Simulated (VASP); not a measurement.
Level of theory: PBE GGA, VASP's PBE PAW potentials (set 64) (plane waves; VASP).

A VASP calculation is set up with these files.

POSCAR:
```
Pt, (111) planes slid
1
    2.7718590000     0.0000000000     0.0000000000
   -1.3859290000     2.4005000000     0.0000000000
   -0.5197230000    -0.3000620000    20.3689170000
Pt
9
Direct
  0.0000250000   0.0000120000   0.0001000000
  0.6944690000   0.3472350000   0.1112110000
  0.3889140000   0.6944570000   0.2223220000
  0.0833580000   0.0416790000   0.3334330000
  0.7778030000   0.3889010000   0.4445440000
  0.4722470000   0.7361240000   0.5556560000
  0.1666920000   0.0833460000   0.6667670000
  0.8611360000   0.4305680000   0.7778780000
  0.5555810000   0.7777900000   0.8889890000
```

### INCAR
```
SYSTEM = Pt, (111) planes slid
PREC = Normal; ENCUT = 400; LREAL = Auto
LASPH = T; SYMPREC = 1E-4
EDIFF = 1E-6; NELM = 100; NELMIN = 4
ALGO = Normal; LMAXMIX = 6
ISMEAR = 1; SIGMA = 0.1
GGA = PE
LWAVE = F; LCHARG = F; LORBIT = 11
LVHAR = T
```

File KPOINTS:
```
kpoints
0
gamma
  14 14 2
0 0 0
```

POTCAR, in this order: Pt (PBE.64 set). Program: vasp_std. Read from the step before: WAVECAR.

The resulting files:

### OSZICAR
```
       N       E                     dE             d eps       ncg     rms          rms(c)
DAV:   1    -0.546816144578E+02   -0.54682E+02   -0.55992E-01 18284   0.386E+00    0.559E+00
DAV:   2    -0.860247406727E+02   -0.31343E+02   -0.73859E+01 19142   0.735E+01    0.469E+01
DAV:   3    -0.558239616262E+02    0.30201E+02   -0.58124E+01 18118   0.367E+01    0.137E+01
DAV:   4    -0.548816321589E+02    0.94233E+00   -0.47078E+00 13240   0.954E+00    0.758E+00
DAV:   5    -0.544941753213E+02    0.38746E+00   -0.12480E+00 13996   0.572E+00    0.816E-01
DAV:   6    -0.544984263091E+02   -0.42510E-02   -0.77677E-02 13188   0.151E+00    0.658E-01
DAV:   7    -0.544982377839E+02    0.18853E-03   -0.18861E-02 13332   0.874E-01    0.711E-01
DAV:   8    -0.544991597003E+02   -0.92192E-03   -0.86596E-04 13496   0.148E-01    0.800E-01
DAV:   9    -0.544970091462E+02    0.21506E-02   -0.20369E-03 14226   0.258E-01    0.471E-01
DAV:  10    -0.544960613792E+02    0.94777E-03   -0.23820E-03 13764   0.272E-01    0.209E-01
DAV:  11    -0.544959531341E+02    0.10825E-03   -0.29092E-04 13222   0.100E-01    0.158E-01
DAV:  12    -0.544959039993E+02    0.49135E-04   -0.35258E-05 13666   0.338E-02    0.121E-01
DAV:  13    -0.544958355204E+02    0.68479E-04   -0.23755E-04 13254   0.829E-02    0.204E-02
DAV:  14    -0.544958344734E+02    0.10470E-05   -0.15364E-05 13056   0.204E-02    0.149E-02
DAV:  15    -0.544958340609E+02    0.41250E-06   -0.11806E-06  6672   0.598E-03
   1 F= -.54495834E+02 E0= -.54495801E+02  d E =-.984428E-04
```

OUTCAR:
```
------------------------ aborting loop because EDIFF is reached ----------------------------------------
  FORCE on cell =-STRESS in cart. coord.  units (eV):
  Direction    XX          YY          ZZ          XY          YZ          ZX
  --------------------------------------------------------------------------------------
  Total        8.0601978      7.6921815     12.3392408      0.3187112      1.0234781      1.7727180
  in kB       95.2830167     90.9325404    145.8673992      3.7676201     12.0989686     20.9560511
  external PRESSURE =     110.6943188 kB  Pullay stress =       0.0000000 kB
  volume of cell :      135.53
      direct lattice vectors                 reciprocal lattice vectors
     2.771859000  0.000000000  0.000000000     0.360768712  0.208289864  0.012273587
    -1.385929000  2.400500000  0.000000000     0.000000000  0.416579879  0.006136791
    -0.519723000 -0.300062000 20.368917000     0.000000000  0.000000000  0.049094412
 POSITION                                       TOTAL-FORCE (eV/Angst)
 -----------------------------------------------------------------------------------
      0.00000     -0.00000      0.00204         0.737357      0.425713      1.299425
      1.38593      0.80017      2.26525        -0.046640     -0.026927      0.112202
      0.00000      1.60033      4.52846         0.004841      0.002795      0.003993
     -0.00000     -0.00000      6.79167         0.018082      0.010440      0.003447
      1.38593      0.80017      9.05488         0.000000     -0.000000      0.000000
     -0.00000      1.60033     11.31811        -0.018082     -0.010440     -0.003447
      0.00000      0.00000     13.58132        -0.004841     -0.002795     -0.003993
      1.38593      0.80017     15.84453         0.046640      0.026927     -0.112202
      0.00000      1.60033     18.10774        -0.737357     -0.425713     -1.299425
 -----------------------------------------------------------------------------------
    total drift:                                0.000901      0.001022      0.001507
  FREE ENERGIE OF THE ION-ELECTRON SYSTEM (eV)
  ---------------------------------------------------
  free  energy   TOTEN  =       -54.4958340609 eV

  energy  without entropy=      -54.4957356181  energy(sigma->0) =      -54.49580125

 total charge

# of ion       s       p       d       tot
------------------------------------------
    1        0.656   0.623   8.066   9.346
    2        0.641   0.614   8.049   9.304
    3        0.639   0.615   8.047   9.301
    4        0.640   0.615   8.046   9.301
    5        0.640   0.615   8.047   9.302
    6        0.640   0.615   8.046   9.301
    7        0.639   0.615   8.047   9.301
    8        0.641   0.614   8.049   9.304
    9        0.656   0.623   8.066   9.346
--------------------------------------------------
tot          5.793   5.552  72.463  83.808
```
(Selected blocks of OUTCAR.)

The cell is a supercell, built from Pt (fcc). VASP warned that the highest band is occupied, so more bands are needed.
